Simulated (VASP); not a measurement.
# TeAs (Pm-3m) in VASP: single point with r2SCAN

Aim: the single point of TeAs with r2SCAN.

Everything below comes from runs of VASP 6.6.1. Logs are shortened: lines on timing, memory, paths and dates and some standing lists are left out, and cuts for length are marked.

## Step 1: The cell of the first run

The structure is cubic, space group Pm-3m (No. 221). Conventional cell: a = 3.607 Å, b = 3.607 Å, c = 3.607 Å, α = 90.00°, β = 90.00°, γ = 90.00°. Te (site symmetry m-3m) has 8 As at 3.12 Å and 6 Te at 3.61 Å within 4.1 Å. As (site symmetry m-3m) has 8 Te at 3.12 Å and 6 As at 3.61 Å within 4.1 Å.

## Step 2: Single point, r2SCAN

Contents of POSCAR:

```
TeAs
1.0
    3.6067564973      0.0000000000      0.0000000000
    0.0000000000      3.6067564973      0.0000000000
    0.0000000000      0.0000000000      3.6067564973
Te As
1 1
Direct
    0.0000000000      0.0000000000      0.0000000000
    0.5000000000      0.5000000000      0.5000000000
```

Contents of INCAR.step1:

```
PREC = Accurate
ENCUT = 520
ISMEAR = 0
SIGMA = 0.1
LREAL = F
LASPH = T
NELM = 60
NBANDS = 12
GGA = PE
ALGO = Normal
EDIFF = 1E-4
LWAVE = T
LCHARG = F
```

Contents of INCAR.step2:

```
PREC = Accurate
ENCUT = 520
EDIFF = 1E-6
ISMEAR = 0
SIGMA = 0.1
LREAL = F
LASPH = T
NELM = 60
ALGO = Normal
ISIF = 2
LWAVE = F
LCHARG = F
METAGGA = R2SCAN
LMIXTAU = T
NBANDS = 12
ISTART = 1
```

Contents of KPOINTS:

```
Automatic mesh
0
Gamma
  16 16 16
```

Potentials or basis: VASP PAW PBE potentials, release 64 (Te, As).

Command:

```
> cat potpaw_PBE.64/Te/POTCAR potpaw_PBE.64/As/POTCAR > POTCAR
> cp INCAR.step1 INCAR
> mpirun -np 1 vasp_std > vasp.out
> cp INCAR.step2 INCAR
> mpirun -np 1 vasp_std > vasp.out
```

OUTCAR:

```text
PREC = Accurate
   ENCUT = 520
   EDIFF = 1E-6
   ISMEAR = 0
   LREAL = F
   LASPH = T
   NELM = 60
   ISIF = 2
   METAGGA = R2SCAN
   ISTART = 1

 ion  position               nearest neighbor table
   1  0.000  0.000  0.000-   2 3.12   2 3.12   2 3.12   2 3.12   2 3.12   2 3.12   2 3.12   2 3.12

   2  0.500  0.500  0.500-   1 3.12   1 3.12   1 3.12   1 3.12   1 3.12   1 3.12   1 3.12   1 3.12

  LATTYP: Found a simple cubic cell.
 ALAT       =     3.6067564973

  Lattice vectors:

 A1 = (   3.6067564973,   0.0000000000,   0.0000000000)
 A2 = (   0.0000000000,   3.6067564973,   0.0000000000)
 A3 = (   0.0000000000,   0.0000000000,   3.6067564973)

Analysis of symmetry for initial positions (statically):
=====================================================================
 Subroutine PRICEL returns:
 Original cell was already a primitive cell.

 Routine SETGRP: Setting up the symmetry group for a
 simple cubic supercell.

 Subroutine GETGRP returns: Found 48 space group operations
 (whereof 48 operations were pure point group operations)
 out of a pool of 48 trial point group operations.

The static configuration has the point symmetry O_h .

Analysis of symmetry for dynamics (positions and initial velocities):
=====================================================================
 Subroutine PRICEL returns:
 Original cell was already a primitive cell.

 Routine SETGRP: Setting up the symmetry group for a
 simple cubic supercell.

 Subroutine GETGRP returns: Found 48 space group operations
 (whereof 48 operations were pure point group operations)
 out of a pool of 48 trial point group operations.

The dynamic configuration has the point symmetry O_h .

 Subroutine INISYM returns: Found 48 space group operations
 (whereof 48 operations are pure point group operations),
 and found     1 'primitive' translations

----------------------------------------------------------------------------------------

                                     Primitive cell

  volume of cell :      46.9192

  direct lattice vectors                    reciprocal lattice vectors
     3.606756497  0.000000000  0.000000000     0.277257420  0.000000000  0.000000000
     0.000000000  3.606756497  0.000000000     0.000000000  0.277257420  0.000000000
     0.000000000  0.000000000  3.606756497     0.000000000  0.000000000  0.277257420

  length of vectors
     3.606756497  3.606756497  3.606756497     0.277257420  0.277257420  0.277257420

  position of ions in fractional coordinates (direct lattice)
[... 90 lines left out ...]
   NELECT =      11.0000    total number of electrons
   NUPDOWN=      -1.0000    fix difference up-down
   EMIN   =  10.00;   EMAX   =-10.00  energy-range for DOS
   EFERMI =   0.00;   METHOD = LEGACY
   ISMEAR =     0;   SIGMA  =   0.10  broadening in eV -4-tet -1-fermi 0-gaus
   EFERMI_NEDOS =   21; number of points for ismear=-14 and -15
   IALGO  =     38    algorithm
   IMIX   =      4    mixing-type and parameters
     AMIX     =   0.40;   BMIX     =  1.00
     AMIX_MAG =   1.60;   BMIX_MAG =  1.00
  volume/ion in A,a.u.               =      23.46       158.31
  Fermi-wavevector in a.u.,A,eV,Ry     =   1.009460  1.907602 13.864452  1.019008
  Thomas-Fermi vector in A             =   2.142389
   LORBIT       =      0    0 simple, 1 ext, 2 COOP (PROOUT), +10 PAW based schemes
   METAGGA = R2SCAN    functional components
   LHFCALC =     F    Hartree Fock is set to
   AEXX    =    0.0000 exact exchange contribution
   IVDW    =     0    specifies the selected vdW correction
   LEPSILON=     F    determine dielectric tensor
   LRPA    =     F    only Hartree local field effects (RPA)
 non-spin polarized calculation
 Gauss-broadening in eV      SIGMA  =   0.10
  energy-cutoff  :      520.00
  volume of cell :       46.92
 maximum number of plane-waves:      1328
 NGX is ok and might be reduce to    28
   NGX = 13   NGY = 13   NGZ = 13

 number of electron      10.9999999 magnetization

 Free energy of the ion-electron system (eV)
  ---------------------------------------------------
  ext. energy  EPLUGINS =         0.00000000
  ---------------------------------------------------
  free energy    TOTEN  =       -39.01178217 eV

  energy without entropy =      -39.00542115  energy(sigma->0) =      -39.00860166

 E-fermi :   7.3938     XC(G=0): -10.9346

 val. band max:        7.3779543391   @ k =   0.5000   0.3750   0.3125
 cond. band min:       7.3995841414   @ k =   0.4375   0.3750   0.1250
 fundamental gap:      0.0216298023
 Fermi energy:         7.3937799124

 k-point     1 :       0.0000    0.0000    0.0000
  band No.  band energies     occupation
      1      -7.7410      2.00000
      2      -0.5662      2.00000
      3       4.4701      2.00000
      4       4.4701      2.00000
      5       4.4701      2.00000
      6      11.0570      0.00000
      7      11.0570      0.00000
      8      11.8667      0.00000
      9      11.8667      0.00000
     10      11.8667      0.00000
     11      19.0694      0.00000
     12      19.0694      0.00000
[... 331 lines left out ...]
 k-point    24 :       0.5000    0.1250    0.0000
  band No.  band energies     occupation
      1      -5.1281      2.00000
      2      -4.6087      2.00000
      3       4.5821      2.00000
      4       4.9522      2.00000
      5       7.2580      1.94512
      6       7.5177      0.07973
      7       8.2931      0.00000
      8       8.5359      0.00000
      9      14.4757      0.00000
     10      14.6538      0.00000
     11      18.7449      0.00000
     12      18.9921      0.00000

 [... further k-points ...]

------------------------ aborting loop because EDIFF is reached ----------------------------------------

  FORCE on cell =-STRESS in cart. coord.  units (eV):
  Direction    XX          YY          ZZ          XY          YZ          ZX
  --------------------------------------------------------------------------------------
  -------------------------------------------------------------------------------------
  Total       -0.0346688     -0.0346688     -0.0346688      0.0000000     -0.0000000      0.0000000
  in kB       -1.1838564     -1.1838564     -1.1838564      0.0000000     -0.0000000      0.0000000
  external PRESSURE =      -1.1838564 kB  Pullay stress =       0.0000000 kB

 VOLUME and BASIS-vectors are now :
 -----------------------------------------------------------------------------
  energy-cutoff  :      520.00
  volume of cell :       46.92
      direct lattice vectors                 reciprocal lattice vectors
     3.606756497  0.000000000  0.000000000     0.277257420  0.000000000  0.000000000
     0.000000000  3.606756497  0.000000000     0.000000000  0.277257420  0.000000000
     0.000000000  0.000000000  3.606756497     0.000000000  0.000000000  0.277257420

 POSITION                                       TOTAL-FORCE (eV/Angst)
 -----------------------------------------------------------------------------------
      0.00000      0.00000      0.00000         0.000000      0.000000      0.000000
      1.80338      1.80338      1.80338         0.000000      0.000000      0.000000
 -----------------------------------------------------------------------------------
    total drift:                                0.000000      0.000000      0.000000

  FREE ENERGIE OF THE ION-ELECTRON SYSTEM (eV)
  ---------------------------------------------------
  free  energy   TOTEN  =       -39.0117821710 eV

  energy  without entropy=      -39.0054211541  energy(sigma->0) =      -39.00860166
```

OUTCAR.step1:

```text
PREC = Accurate
   ENCUT = 520
   ISMEAR = 0
   LREAL = F
   LASPH = T
[... 582 lines left out ...]
 -----------------------------------------------------------------------------------
      0.00000      0.00000      0.00000         0.000000      0.000000      0.000000
      1.80338      1.80338      1.80338         0.000000      0.000000      0.000000
 -----------------------------------------------------------------------------------
    total drift:                                0.000000      0.000000      0.000000

  FREE ENERGIE OF THE ION-ELECTRON SYSTEM (eV)
  ---------------------------------------------------
  free  energy   TOTEN  =        -6.9847667143 eV

  energy  without entropy=       -6.9789898604  energy(sigma->0) =       -6.98187829
```

OSZICAR.step1:

```text
N       E                     dE             d eps       ncg     rms          rms(c)
DAV:   1     0.285980963545E+02    0.28598E+02   -0.40594E+03  3960   0.699E+02
DAV:   2    -0.556946035425E+01   -0.34168E+02   -0.32760E+02  5388   0.113E+02
DAV:   3    -0.698593118418E+01   -0.14165E+01   -0.14008E+01  4956   0.220E+01
DAV:   4    -0.699538197787E+01   -0.94508E-02   -0.94496E-02  4400   0.226E+00
DAV:   5    -0.699546869850E+01   -0.86721E-04   -0.86720E-04  4748   0.224E-01    0.758E+00
DAV:   6    -0.698518497583E+01    0.10284E-01   -0.61500E-02  4280   0.803E-01    0.451E+00
DAV:   7    -0.698477658618E+01    0.40839E-03   -0.13781E-02  4400   0.633E-01    0.108E+00
DAV:   8    -0.698479879368E+01   -0.22207E-04   -0.17987E-03  4516   0.199E-01    0.199E-01
DAV:   9    -0.698476671430E+01    0.32079E-04   -0.19221E-04  3288   0.742E-02
   1 F= -.69847667E+01 E0= -.69818783E+01  d E =-.577685E-02
```

Wall time 2 min (1 thread of Intel Xeon Platinum 8488C (Sapphire Rapids), shared host); peak memory 0.24 GiB.

Results:

- Free energy: -39.0118 eV
- Pressure: -0.1 GPa
- Band gap on the k mesh: zero (an odd number of electrons rules out a gap without spin polarisation)

Levels at points of the mesh, in eV from the Fermi level:
```csv
k point,band 1,band 2,band 3,band 4,band 5,band 6,band 7,band 8,band 9,band 10
"(0.00, 0.00, 0.00)",-15.13,-7.96,-2.92,-2.92,-2.92,3.66,3.66,4.47,4.47,4.47
"(0.50, 0.00, 0.00)",-12.67,-12.14,-1.59,-0.60,-0.26,-0.26,0.02,0.02,6.30,6.55
"(0.50, 0.50, 0.00)",-11.33,-10.81,-6.56,-6.56,0.76,0.84,3.22,3.22,6.84,7.26
"(0.50, 0.50, 0.50)",-10.31,-10.01,-3.85,-3.85,-3.85,-3.16,-3.16,-3.16,14.99,14.99
```

Caveat: the PAW data sets were made with another functional, which shifts forces and pressure a little; spin-orbit coupling is left out, which moves the levels of the heavy elements; an odd number of electrons without spin polarisation forces a metal; a magnetic or distorted state may lie lower.

The gap in the log of VASP goes by the Fermi energy; the results here count the filled bands.